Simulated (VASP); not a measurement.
Output of a VASP run:

OSZICAR:
```
...
DAV:   2    -0.658223336401E+02    0.57429E-01   -0.26814E-01  1384   0.561E+00    0.919E-01
DAV:   3    -0.658221933087E+02    0.14033E-03   -0.18998E-02  1366   0.117E+00    0.394E-01
DAV:   4    -0.658199639374E+02    0.22294E-02   -0.69556E-03  1400   0.582E-01    0.210E-01
DAV:   5    -0.658199139186E+02    0.50019E-04   -0.17588E-03  1462   0.385E-01    0.136E-01
DAV:   6    -0.658198978831E+02    0.16035E-04   -0.18431E-04  1478   0.120E-01    0.805E-02
DAV:   7    -0.658199327326E+02   -0.34849E-04   -0.10046E-04  1420   0.927E-02    0.255E-02
DAV:   8    -0.658199297091E+02    0.30235E-05   -0.19427E-05  1406   0.398E-02    0.934E-03
DAV:   9    -0.658199308575E+02   -0.11484E-05   -0.11044E-06   944   0.933E-03    0.434E-03
DAV:  10    -0.658199320360E+02   -0.11785E-05   -0.85269E-07   866   0.878E-03    0.127E-03
DAV:  11    -0.658199321665E+02   -0.13057E-06   -0.12907E-07   636   0.359E-03
  10 F= -.65819932E+02 E0= -.65819932E+02  d E =-.663727E-03  mag=     3.0000
       N       E                     dE             d eps       ncg     rms          rms(c)
DAV:   1    -0.658441932376E+02   -0.24261E-01   -0.95371E-01  1322   0.105E+01    0.122E+00
DAV:   2    -0.658222118919E+02    0.21981E-01   -0.11967E-01  1390   0.382E+00    0.585E-01
DAV:   3    -0.658211496737E+02    0.10622E-02   -0.75714E-03  1364   0.747E-01    0.253E-01
DAV:   4    -0.658204284409E+02    0.72123E-03   -0.31074E-03  1392   0.380E-01    0.134E-01
DAV:   5    -0.658203127994E+02    0.11564E-03   -0.74462E-04  1468   0.249E-01    0.853E-02
DAV:   6    -0.658203246125E+02   -0.11813E-04   -0.70041E-05  1548   0.714E-02    0.548E-02
DAV:   7    -0.658203296401E+02   -0.50276E-05   -0.34706E-05  1404   0.562E-02    0.170E-02
DAV:   8    -0.658203358424E+02   -0.62023E-05   -0.82909E-06  1398   0.250E-02    0.655E-03
DAV:   9    -0.658203359558E+02   -0.11338E-06   -0.47159E-07   724   0.632E-03
  11 F= -.65820336E+02 E0= -.65820336E+02  d E =-.106752E-02  mag=     3.0000
       N       E                     dE             d eps       ncg     rms          rms(c)
DAV:   1    -0.658212449266E+02   -0.90908E-03   -0.74745E-02  1224   0.277E+00    0.250E-01
DAV:   2    -0.658206789250E+02    0.56600E-03   -0.25388E-03  1342   0.423E-01    0.127E-01
DAV:   3    -0.658206168739E+02    0.62051E-04   -0.53932E-04  1372   0.205E-01    0.642E-02
DAV:   4    -0.658205803732E+02    0.36501E-04   -0.13285E-04  1318   0.880E-02    0.319E-02
DAV:   5    -0.658205938289E+02   -0.13456E-04   -0.20853E-05  1296   0.445E-02    0.925E-03
DAV:   6    -0.658205963233E+02   -0.24944E-05   -0.31235E-06  1308   0.149E-02    0.470E-03
DAV:   7    -0.658205957409E+02    0.58246E-06   -0.97905E-07   712   0.102E-02
  12 F= -.65820596E+02 E0= -.65820596E+02  d E =-.259785E-03  mag=     3.0000
       N       E                     dE             d eps       ncg     rms          rms(c)
DAV:   1    -0.658213665196E+02   -0.77020E-03   -0.79537E-02  1224   0.286E+00    0.258E-01
DAV:   2    -0.658207623004E+02    0.60422E-03   -0.27061E-03  1338   0.437E-01    0.131E-01
DAV:   3    -0.658207000383E+02    0.62262E-04   -0.57352E-04  1368   0.211E-01    0.662E-02
DAV:   4    -0.658206612729E+02    0.38765E-04   -0.14194E-04  1320   0.911E-02    0.328E-02
DAV:   5    -0.658206762506E+02   -0.14978E-04   -0.22314E-05  1290   0.461E-02    0.957E-03
DAV:   6    -0.658206787900E+02   -0.25394E-05   -0.33875E-06  1346   0.154E-02    0.489E-03
DAV:   7    -0.658206782507E+02    0.53924E-06   -0.10252E-06   744   0.104E-02
  13 F= -.65820678E+02 E0= -.65820678E+02  d E =-.342295E-03  mag=     3.0000
```

### OUTCAR
```
------------------------ aborting loop because EDIFF is reached ----------------------------------------
  FORCE on cell =-STRESS in cart. coord.  units (eV):
  Direction    XX          YY          ZZ          XY          YZ          ZX
  --------------------------------------------------------------------------------------
  Total       -0.0135560     -0.0135560      0.0198979     -0.0000000      0.0000000      0.0000000
  in kB       -0.2141979     -0.2141979      0.3144070     -0.0000000      0.0000000      0.0000000
  external PRESSURE =      -0.0379962 kB  Pullay stress =       0.0000000 kB
  volume of cell :      101.40
      direct lattice vectors                 reciprocal lattice vectors
     4.109401561 -0.000000000  0.000000000     0.243344435  0.140494975  0.000000000
    -2.054700780  3.558846155 -0.000000000     0.000000000  0.280989949  0.000000000
    -0.000000000 -0.000000000  6.933266257     0.000000000  0.000000000  0.144232165
 POSITION                                       TOTAL-FORCE (eV/Angst)
 -----------------------------------------------------------------------------------
      0.00000      0.00000     -0.00000         0.000000      0.000000      0.000000
      2.05470      1.18628      5.34101        -0.000000      0.000000     -0.010750
     -0.00000      2.37257      1.59225         0.000000     -0.000000      0.010750
 -----------------------------------------------------------------------------------
    total drift:                               -0.000000      0.000000      0.000000
  FREE ENERGIE OF THE ION-ELECTRON SYSTEM (eV)
  ---------------------------------------------------
  free  energy   TOTEN  =       -65.8206782507 eV

  energy  without entropy=      -65.8206782507  energy(sigma->0) =      -65.82067825

 total charge

# of ion       s       p       d       tot
------------------------------------------
    1        2.147   6.088   3.069  11.305
    2        1.502   2.858   0.022   4.382
    3        1.502   2.858   0.022   4.382
--------------------------------------------------
tot          5.152  11.804   3.113  20.070

 magnetization (x)

# of ion       s       p       d       tot
------------------------------------------
    1        0.037   0.021   2.629   2.688
    2       -0.001  -0.046   0.009  -0.038
    3       -0.001  -0.046   0.009  -0.038
--------------------------------------------------
tot          0.036  -0.071   2.648   2.612

 reached required accuracy - stopping structural energy minimisation
```
(Selected blocks of OUTCAR.)

**POSCAR**
```
VI2
1
    4.0252577858     0.0000000000     0.0000000000
   -2.0126288929     3.4859755074     0.0000000000
    0.0000000000    -0.0000000000     6.9701702252
V I
1 2
Direct
  0.0000000000   0.0000000000   0.0000000000
  0.6666670000   0.3333330000   0.7791054096
  0.3333330000   0.6666670000   0.2208945904
```

### Question
Reconstruct the remaining input files.

### Answer
Several could match; the one computed here: the input of the run itself, r2SCAN meta-GGA, plane waves, VASP's PBE PAW potentials (set 64).

### INCAR
```
LMAXMIX = 4   # l cut-off of mixed one-centre charges
IBRION = 2
NELM = 100   # most electronic steps
ALGO = Normal
ISPIN = 2   # spin-polarised
LWAVE = .FALSE.
METAGGA = R2SCAN
ISIF = 3   # ions, shape and volume
EDIFF = 1E-6   # SCF stop (eV)
PREC = Accurate
ENCUT = 400   # plane-wave cut-off (eV)
LASPH = .TRUE.
LMIXTAU = .TRUE.
LORBIT = 10
LREAL = .FALSE.   # projection in real space or not
LCHARG = .FALSE.
ISMEAR = 0
SYSTEM = VI2
SIGMA = 0.05   # width (eV)
NSW = 60
EDIFFG = -0.02   # ionic stop
```

**KPOINTS**
```
Regular mesh
0
Gamma
  6 6 3
0 0 0
```

POTCAR, in this order: V_sv I (PBE.64 set). Program: vasp_std. The INCAR's line for the spin-polarised start is left out here.

Energy and stress use the plane-wave basis of the starting cell. With one vanadium atom per cell, the run is ferromagnetic; antiferromagnetic orders, which VI2 takes at low temperature, need a larger cell and aren't tried here.

The structure comes from a computed database's VI2 entry (P-3m1); how it stands against other phases isn't given here. This run relaxes it. Symmetry was kept, so distortions that lower it aren't found. The start is the result of an earlier pass.
